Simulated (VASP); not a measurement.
These are PBE GGA, VASP's PBE PAW potentials (set 64) (plane waves; VASP 6.6.1) values and carry that method's errors.

Input for VASP

### POSCAR
```
TiN
1
    0.0000000000     2.0802021564     2.0802021564
    2.0802021564     0.0000000000     2.0802021564
    2.0802021564     2.0802021564     0.0000000000
Ti N
1 1
Direct
  0.0000000000   0.0000000000   0.0000000000
  0.5000000000   0.5000000000   0.5000000000
```

### INCAR
```
SYSTEM  =  TiN
PREC  =  Accurate; ENCUT  =  620; LREAL  =  F
LASPH  =  T
EDIFF  =  1E-6; NELM  =  100; ALGO  =  Normal
LMAXMIX  =  4
ISMEAR  =  1; SIGMA  =  0.1
GGA  =  PE
IBRION  =  2; NSW  =  40; ISIF  =  3
EDIFFG  =  -0.02; PSTRESS  =  300
LWAVE  =  F; LCHARG  =  F
```

**KPOINTS**
```
kpoints
0
G
  15 15 15
```

POTCAR, in this order: Ti_sv N (PBE.64 set). Program: vasp_std.

Output

OSZICAR:
```
       N       E                     dE             d eps       ncg     rms          rms(c)
DAV:   1     0.158731535230E+03    0.15873E+03   -0.10002E+04  2880   0.193E+03
DAV:   2    -0.102387400196E+02   -0.16897E+03   -0.16224E+03  3016   0.454E+02
DAV:   3    -0.239423904417E+02   -0.13704E+02   -0.13356E+02  3516   0.127E+02
DAV:   4    -0.246454984694E+02   -0.70311E+00   -0.69096E+00  3996   0.272E+01
DAV:   5    -0.246649565244E+02   -0.19458E-01   -0.19457E-01  3692   0.399E+00    0.199E+01
DAV:   6    -0.197869082088E+02    0.48780E+01   -0.29920E+01  3472   0.739E+01    0.664E+00
DAV:   7    -0.195868650541E+02    0.20004E+00   -0.30119E+00  3244   0.237E+01    0.554E+00
DAV:   8    -0.196129894544E+02   -0.26124E-01   -0.68436E-01  3076   0.124E+01    0.287E+00
DAV:   9    -0.195738216687E+02    0.39168E-01   -0.10354E-01  3172   0.532E+00    0.122E+00
DAV:  10    -0.195695887698E+02    0.42329E-02   -0.58086E-02  3136   0.381E+00    0.469E-01
DAV:  11    -0.195684890333E+02    0.10997E-02   -0.48836E-03  3240   0.112E+00    0.137E-01
DAV:  12    -0.195683846246E+02    0.10441E-03   -0.66295E-04  3616   0.414E-01    0.290E-02
DAV:  13    -0.195683883552E+02   -0.37306E-05   -0.52052E-05  3412   0.988E-02    0.861E-03
DAV:  14    -0.195683884052E+02   -0.50074E-07   -0.37550E-06  3064   0.265E-02
   1 F= -.16197400E+02 E0= -.16197476E+02  d E =-.161974E+02
       N       E                     dE             d eps       ncg     rms          rms(c)
DAV:   1    -0.202864010740E+02   -0.71801E+00   -0.28551E+01  2912   0.873E+01    0.108E+01
DAV:   2    -0.193134843081E+02    0.97292E+00   -0.29759E+00  3076   0.313E+01    0.297E+00
DAV:   3    -0.191982678498E+02    0.11522E+00   -0.65129E-01  3544   0.778E+00    0.588E-01
DAV:   4    -0.192124007379E+02   -0.14133E-01   -0.13077E-01  3320   0.411E+00    0.679E-01
DAV:   5    -0.192257428048E+02   -0.13342E-01   -0.18667E-02  4380   0.137E+00    0.400E-01
DAV:   6    -0.192342789814E+02   -0.85362E-02   -0.87314E-03  3088   0.836E-01    0.394E-01
DAV:   7    -0.192382831414E+02   -0.40042E-02   -0.85145E-03  4496   0.905E-01    0.488E-02
DAV:   8    -0.192384886320E+02   -0.20549E-03   -0.33668E-04  4008   0.199E-01    0.201E-02
DAV:   9    -0.192385283474E+02   -0.39715E-04   -0.95746E-05  3660   0.702E-02    0.711E-03
DAV:  10    -0.192385307298E+02   -0.23824E-05   -0.18873E-05  3876   0.383E-02    0.400E-03
DAV:  11    -0.192385306026E+02    0.12723E-06   -0.38230E-07  1640   0.773E-03
   2 F= -.16139511E+02 E0= -.16139556E+02  d E =0.578884E-01
       N       E                     dE             d eps       ncg     rms          rms(c)
DAV:   1    -0.200069782543E+02   -0.76845E+00   -0.13750E+01  2892   0.648E+01    0.761E+00
DAV:   2    -0.195304241959E+02    0.47655E+00   -0.21002E+00  2996   0.241E+01    0.202E+00
DAV:   3    -0.194728744263E+02    0.57550E-01   -0.38192E-01  3416   0.620E+00    0.679E-01
DAV:   4    -0.194803313026E+02   -0.74569E-02   -0.97904E-02  3084   0.353E+00    0.469E-01
DAV:   5    -0.194917964571E+02   -0.11465E-01   -0.21061E-02  4552   0.132E+00    0.267E-01
DAV:   6    -0.194928486869E+02   -0.10522E-02   -0.65465E-04  3120   0.214E-01    0.233E-01
DAV:   7    -0.194957992699E+02   -0.29506E-02   -0.45198E-03  3604   0.536E-01    0.619E-02
DAV:   8    -0.194958094402E+02   -0.10170E-04   -0.96049E-04  3276   0.291E-01    0.540E-02
DAV:   9    -0.194959004118E+02   -0.90972E-04   -0.21465E-04  3036   0.146E-01    0.133E-02
DAV:  10    -0.194959087578E+02   -0.83460E-05   -0.49325E-05  4304   0.556E-02    0.788E-03
DAV:  11    -0.194959084310E+02    0.32681E-06   -0.19146E-06  2648   0.111E-02
   3 F= -.16212972E+02 E0= -.16213036E+02  d E =-.155726E-01
```

File OUTCAR:
```
------------------------ aborting loop because EDIFF is reached ----------------------------------------
  FORCE on cell =-STRESS in cart. coord.  units (eV):
  Direction    XX          YY          ZZ          XY          YZ          ZX
  --------------------------------------------------------------------------------------
  Total        3.2583013      3.2583013      3.2583013      0.0000000      0.0000000      0.0000000
  in kB      297.7488336    297.7488336    297.7488336      0.0000000      0.0000000      0.0000000
  external PRESSURE =      -2.2511664 kB  Pullay stress =     300.0000000 kB
  volume of cell :       17.53
      direct lattice vectors                 reciprocal lattice vectors
     0.000000000  2.061930007  2.061930007    -0.242491257  0.242491257  0.242491257
     2.061930007  0.000000000  2.061930007     0.242491257 -0.242491257  0.242491257
     2.061930007  2.061930007  0.000000000     0.242491257  0.242491257 -0.242491257
 POSITION                                       TOTAL-FORCE (eV/Angst)
 -----------------------------------------------------------------------------------
      0.00000      0.00000      0.00000         0.000000      0.000000      0.000000
      2.06193      2.06193      2.06193        -0.000000     -0.000000     -0.000000
 -----------------------------------------------------------------------------------
    total drift:                                0.000000     -0.000000     -0.000000
  FREE ENERGIE OF THE ION-ELECTRON SYSTEM (eV)
  ---------------------------------------------------
  free  energy   TOTEN  =       -19.4959084310 eV

  energy  without entropy=      -19.4961006686  energy(sigma->0) =      -19.49597251
  enthalpy is  TOTEN    =       -16.2129723698 eV   P V=        3.2829360612

 reached required accuracy - stopping structural energy minimisation
```
(Selected blocks of OUTCAR.)

### CONTCAR
```
TiN
   1.00000000000000
     0.0000000000000000    2.0619300065982360    2.0619300065982360
     2.0619300065982360    0.0000000000000000    2.0619300065982360
     2.0619300065982360    2.0619300065982360    0.0000000000000000
  Ti              N
     1     1
Direct
     0.0000000000000000    0.0000000000000000    0.0000000000000000
     0.5000000000000000    0.5000000000000000    0.5000000000000000
```

Energy and stress use the plane-wave basis of the starting cell.

The compound is TiN in the rock salt structure. This run relaxes it under an external pressure of 30 GPa. Symmetry was kept, so distortions that lower it aren't found. The electron count is odd and the run is not spin-polarised, which forces a metal.
